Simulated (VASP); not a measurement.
# GeBr2 (P6/mmm) in VASP: single point with PBEsol

Aim: the single point of GeBr2 with PBEsol.

Program: VASP 6.6.1. These are calculated values, not measurements. Logs are shortened: lines on timing, memory, paths and dates and some standing lists are left out, and cuts for length are marked.

## 1. The cell of the first run

The structure is hexagonal, space group P6/mmm (No. 191). The conventional cell has a = 5.088 Å, b = 5.088 Å, c = 3.445 Å, α = 90.00°, β = 90.00°, γ = 120.00°. Within 4.5 Å of Ge (site symmetry 6/mmm) lie 12 Br at 3.41 Å and 2 Ge at 3.45 Å. Br (site symmetry -6m2) has 5 Br at 2.94 to 3.45 Å and 6 Ge at 3.41 Å within 3.9 Å.

## 2. Single point, PBEsol

INCAR reads:

```
ALGO     = Normal         # electronic algorithm
EDIFF    = 1E-7           # SCF threshold, eV
ENCUT    = 520            # plane-wave cutoff, eV
GGA      = PS             # functional
ISIF     = 2              # what is computed and relaxed
ISMEAR   = 1              # smearing method
LASPH    = True           # aspherical terms in the spheres
LCHARG   = False          # write CHGCAR
LREAL    = False          # projectors in reciprocal space
LWAVE    = False          # write WAVECAR
NBANDS   = 21             # bands
NELM     = 60             # most SCF steps
PREC     = Accurate       # precision mode
SIGMA    = 0.02           # smearing width, eV
```

KPOINTS reads:

```
k-points
0
Gamma
  4 4 3
```

POSCAR reads:

```
GeBr2
1.0
    5.0878881109      0.0000000000      0.0000000000
   -2.5439440554      4.4062403556      0.0000000000
    0.0000000000      0.0000000000      3.4454376681
Ge Br
1 2
Direct
    0.0000000000      0.0000000000      0.0000000000
    0.3333333333      0.6666666667      0.5000000000
    0.6666666667      0.3333333333      0.5000000000
```

Potentials or basis: VASP PAW PBE potentials, release 64 (Ge_d, Br).

The run is started by

```console
cat potpaw_PBE.64/Ge_d/POTCAR potpaw_PBE.64/Br/POTCAR > POTCAR
mpirun -np 1 vasp_std > vasp.out
```

OUTCAR:

```text
EDIFF = 1E-7
   ENCUT = 520
   GGA = PS
   ISIF = 2
   ISMEAR = 1
   LASPH = True
   LREAL = False
   NELM = 60
   PREC = Accurate

 ion  position               nearest neighbor table
   1  0.000  0.000  0.000-
   2  0.333  0.667  0.500-
   3  0.667  0.333  0.500-

  LATTYP: Found a hexagonal cell.
 ALAT       =     5.0878881109
 C/A-ratio  =     0.6771842448

  Lattice vectors:

 A1 = (   5.0878881109,   0.0000000000,   0.0000000000)
 A2 = (  -2.5439440554,   4.4062403556,   0.0000000000)
 A3 = (   0.0000000000,   0.0000000000,   3.4454376681)

Analysis of symmetry for initial positions (statically):
=====================================================================
 Subroutine PRICEL returns:
 Original cell was already a primitive cell.

 Routine SETGRP: Setting up the symmetry group for a
 hexagonal supercell.

 Subroutine GETGRP returns: Found 24 space group operations
 (whereof 24 operations were pure point group operations)
 out of a pool of 24 trial point group operations.

The static configuration has the point symmetry D_6h.

Analysis of symmetry for dynamics (positions and initial velocities):
=====================================================================
 Subroutine PRICEL returns:
 Original cell was already a primitive cell.

 Routine SETGRP: Setting up the symmetry group for a
 hexagonal supercell.

 Subroutine GETGRP returns: Found 24 space group operations
 (whereof 24 operations were pure point group operations)
 out of a pool of 24 trial point group operations.

The dynamic configuration has the point symmetry D_6h.

 Subroutine INISYM returns: Found 24 space group operations
 (whereof 24 operations are pure point group operations),
 and found     1 'primitive' translations

----------------------------------------------------------------------------------------

                                     Primitive cell

  volume of cell :      77.2414

  direct lattice vectors                    reciprocal lattice vectors
     5.087888111  0.000000000  0.000000000     0.196545203  0.113475426  0.000000000
    -2.543944055  4.406240356  0.000000000     0.000000000  0.226950851  0.000000000
     0.000000000  0.000000000  3.445437668     0.000000000  0.000000000  0.290238889

  length of vectors
     5.087888111  5.087888111  3.445437668     0.226950851  0.226950851  0.290238889

  position of ions in fractional coordinates (direct lattice)
     0.000000000  0.000000000  0.000000000
     0.333333333  0.666666667  0.500000000
     0.666666667  0.333333333  0.500000000

  ion indices of the primitive-cell ions
   primitive index   ion index
                 1           1
                 2           2
                 3           3

----------------------------------------------------------------------------------------

 KPOINTS: k-points

Automatic generation of k-mesh.
 Grid dimensions read from file:
 generate k-points for:    4    4    3

 Generating k-lattice:

  Cartesian coordinates                     Fractional coordinates (reciprocal lattice)
     0.049136301  0.028368856  0.000000000     0.250000000 -0.000000000  0.000000000
     0.000000000  0.056737713  0.000000000     0.000000000  0.250000000  0.000000000
     0.000000000  0.000000000  0.096746296     0.000000000  0.000000000  0.333333333

  Length of vectors
     0.056737713  0.056737713  0.096746296

  Shift w.r.t. Gamma in fractional coordinates (k-lattice)
     0.000000000  0.000000000  0.000000000

 Subroutine IBZKPT returns following result:
 ===========================================

 Found      8 irreducible k-points:

 Following reciprocal coordinates:
            Coordinates               Weight
  0.000000  0.000000  0.000000      1.000000
  0.250000 -0.000000  0.000000      6.000000
  0.500000 -0.000000  0.000000      3.000000
  0.250000  0.250000  0.000000      6.000000
  0.000000  0.000000  0.333333      2.000000
  0.250000 -0.000000  0.333333     12.000000
  0.500000 -0.000000  0.333333      6.000000
  0.250000  0.250000  0.333333     12.000000
   k-points           NKPTS =      8   k-points in BZ     NKDIM =      8   number of bands    NBANDS=     21
   number of dos      NEDOS =    301   number of ions     NIONS =      3
   total plane-waves  NPLWV =  44800
   dimension x,y,z NGX =    40 NGY =   40 NGZ =   28
   dimension x,y,z NGXF=    80 NGYF=   80 NGZF=   56
   ions per type =               1   2
   NGX,Y,Z   is equivalent  to a cutoff of  13.07, 13.07, 13.51 a.u.
   NGXF,Y,Z  is equivalent  to a cutoff of  26.14, 26.14, 27.02 a.u.
 SYSTEM =  unknown system
   PREC   = accura    normal or accurate (medium, high low for compatibility)
   ISTART =      0    job   : 0-new  1-cont  2-samecut
   ICHARG =      2    charge: 1-file 2-atom 10-const
   ISPIN  =      1    spin polarized calculation?
   LNONCOLLINEAR =      F non collinear calculations
   LSORBIT =      F    spin-orbit coupling
   LASPH  =      T    aspherical Exc in radial PAW
   ENCUT  =  520.0 eV  38.22 Ry    6.18 a.u.   9.46  9.46  6.41*2*pi/ulx,y,z
   NELM   =     60;   NELMIN=  2; NELMDL= -5     # of ELM steps
   EDIFF  = 0.1E-06   stopping-criterion for ELM
   LREAL  =      F    real-space projection
   EDIFFG = 0.1E-05   stopping-criterion for IOM
   NSW    =      0    number of steps for IOM
   IBRION =     -1    ionic relax: 0-MD 1-quasi-New 2-CG
   NFREE  =      0    steps in history (QN), initial steepest desc. (CG)
   ISIF   =      2    stress and relaxation
   ISYM   =      2    0-nonsym 1-usesym 2-fastsym
   POTIM  = 0.5000    time-step for ionic-motion
   TEBEG  =    0.0;   TEEND  =   0.0 temperature during run
   PSTRESS=    0.0 pullay stress
   NELECT =      28.0000    total number of electrons
   NUPDOWN=      -1.0000    fix difference up-down
   EMIN   =  10.00;   EMAX   =-10.00  energy-range for DOS
   EFERMI =   0.00;   METHOD = LEGACY
   ISMEAR =     1;   SIGMA  =   0.02  broadening in eV -4-tet -1-fermi 0-gaus
   EFERMI_NEDOS =   21; number of points for ismear=-14 and -15
   IALGO  =     38    algorithm
   IMIX   =      4    mixing-type and parameters
     AMIX     =   0.40;   BMIX     =  1.00
     AMIX_MAG =   1.60;   BMIX_MAG =  1.00
  volume/ion in A,a.u.               =      25.75       173.75
  Fermi-wavevector in a.u.,A,eV,Ry     =   1.167287  2.205852 18.538724  1.362558
  Thomas-Fermi vector in A             =   2.303789
   LORBIT       =      0    0 simple, 1 ext, 2 COOP (PROOUT), +10 PAW based schemes
   GGA     = PS    functional components
   LHFCALC =     F    Hartree Fock is set to
   AEXX    =    0.0000 exact exchange contribution
   IVDW    =     0    specifies the selected vdW correction
   LEPSILON=     F    determine dielectric tensor
   LRPA    =     F    only Hartree local field effects (RPA)
 non-spin polarized calculation
 Methfessel and Paxton  Order N= 1 SIGMA  =   0.02
  energy-cutoff  :      520.00
  volume of cell :       77.24
 maximum number of plane-waves:      2101
 NGX is ok and might be reduce to    40
   NGX = 19   NGY = 19   NGZ = 13

 number of electron      28.0000009 magnetization

 Free energy of the ion-electron system (eV)
  ---------------------------------------------------
  ext. energy  EPLUGINS =         0.00000000
  ---------------------------------------------------
  free energy    TOTEN  =        -7.36105546 eV

  energy without entropy =       -7.36087911  energy(sigma->0) =       -7.36099668

 E-fermi :   3.4556     XC(G=0):  -9.6635

 val. band max:        3.4466342905   @ k =   0.2500   0.2500   0.3333
 cond. band min:       3.4722240493   @ k =   0.2500  -0.0000   0.3333
 fundamental gap:      0.0255897587
 Fermi energy:         3.4556411110

 k-point     1 :       0.0000    0.0000    0.0000
  band No.  band energies     occupation
      1     -22.7959      2.00000
      2     -22.7959      2.00000
      3     -22.7834      2.00000
      4     -22.7716      2.00000
      5     -22.7716      2.00000
      6     -12.6007      2.00000
[... 13 lines left out ...]
     20      13.4775      0.00000
     21      13.9675      0.00000

 k-point     2 :       0.2500   -0.0000    0.0000
  band No.  band energies     occupation
      1     -22.7960      2.00000
      2     -22.7958      2.00000
      3     -22.7833      2.00000
      4     -22.7716      2.00000
      5     -22.7716      2.00000
      6     -12.3606      2.00000
[... 13 lines left out ...]
     20      12.8610      0.00000
     21      13.5309      0.00000

 k-point     3 :       0.5000   -0.0000    0.0000
  band No.  band energies     occupation
      1     -22.7960      2.00000
      2     -22.7957      2.00000
      3     -22.7833      2.00000
      4     -22.7717      2.00000
      5     -22.7716      2.00000
      6     -11.9428      2.00000
[... 13 lines left out ...]
     20      12.2207      0.00000
     21      12.3986      0.00000

 k-point     4 :       0.2500    0.2500    0.0000
  band No.  band energies     occupation
      1     -22.7960      2.00000
      2     -22.7958      2.00000
      3     -22.7833      2.00000
      4     -22.7717      2.00000
      5     -22.7716      2.00000
      6     -11.9560      2.00000
[... 13 lines left out ...]
     20      11.1260      0.00000
     21      12.5295      0.00000

 k-point     5 :       0.0000    0.0000    0.3333
  band No.  band energies     occupation
      1     -22.7954      2.00000
      2     -22.7954      2.00000
      3     -22.7763      2.00000
      4     -22.7763      2.00000
      5     -22.7675      2.00000
      6     -12.2077      2.00000
[... 13 lines left out ...]
     20      12.2975      0.00000
     21      12.2975      0.00000

 k-point     6 :       0.2500   -0.0000    0.3333
  band No.  band energies     occupation
      1     -22.7955      2.00000
      2     -22.7954      2.00000
      3     -22.7764      2.00000
      4     -22.7763      2.00000
      5     -22.7675      2.00000
      6     -11.9866      2.00000
[... 13 lines left out ...]
     20      11.8478      0.00000
     21      12.0803      0.00000

 k-point     7 :       0.5000   -0.0000    0.3333
  band No.  band energies     occupation
      1     -22.7955      2.00000
      2     -22.7952      2.00000
      3     -22.7765      2.00000
      4     -22.7763      2.00000
      5     -22.7674      2.00000
      6     -11.6046      2.00000
[... 13 lines left out ...]
     20      12.1862      0.00000
     21      12.4288      0.00000

 k-point     8 :       0.2500    0.2500    0.3333
  band No.  band energies     occupation
      1     -22.7954      2.00000
      2     -22.7953      2.00000
      3     -22.7765      2.00000
      4     -22.7764      2.00000
      5     -22.7674      2.00000
      6     -11.6122      2.00000
[... 13 lines left out ...]
     20      11.7804      0.00000
     21      13.5937      0.00000

------------------------ aborting loop because EDIFF is reached ----------------------------------------

  FORCE on cell =-STRESS in cart. coord.  units (eV):
  Direction    XX          YY          ZZ          XY          YZ          ZX
  --------------------------------------------------------------------------------------
  -------------------------------------------------------------------------------------
  Total        0.0287944      0.0287944      0.0216696      0.0000000     -0.0000000      0.0000000
  in kB        0.5972676      0.5972676      0.4494820      0.0000000     -0.0000000      0.0000000
  external PRESSURE =       0.5480057 kB  Pullay stress =       0.0000000 kB

 VOLUME and BASIS-vectors are now :
 -----------------------------------------------------------------------------
  energy-cutoff  :      520.00
  volume of cell :       77.24
      direct lattice vectors                 reciprocal lattice vectors
     5.087888111  0.000000000  0.000000000     0.196545203  0.113475426  0.000000000
    -2.543944055  4.406240356  0.000000000     0.000000000  0.226950851  0.000000000
     0.000000000  0.000000000  3.445437668     0.000000000  0.000000000  0.290238889

 POSITION                                       TOTAL-FORCE (eV/Angst)
 -----------------------------------------------------------------------------------
      0.00000      0.00000      0.00000         0.000000      0.000000      0.000000
     -0.00000      2.93749      1.72272        -0.000000     -0.000000      0.000000
      2.54394      1.46875      1.72272         0.000000      0.000000     -0.000000
 -----------------------------------------------------------------------------------
    total drift:                                0.000000     -0.000000      0.000000

  FREE ENERGIE OF THE ION-ELECTRON SYSTEM (eV)
  ---------------------------------------------------
  free  energy   TOTEN  =        -7.3610554563 eV

  energy  without entropy=       -7.3608791135  energy(sigma->0) =       -7.36099668
```

Run time: 27 s. Hardware: 1 thread of Intel Xeon Platinum 8488C (Sapphire Rapids), shared host; peak memory 0.19 GiB.

Results:

```yaml
Free_energy: -7.3611 eV
Pressure: 0.1 GPa
Band_gap_on_the_k_mesh: zero (bands 14 and 15 overlap by 0.66 eV)
```

Caveat: the k points lie up to 0.61 Å⁻¹ apart, too coarse for converged energies and pressures of a metal; the PAW data sets were made with another functional, which shifts forces and pressure a little.

The gap in the log of VASP goes by the Fermi energy; the results here count the filled bands.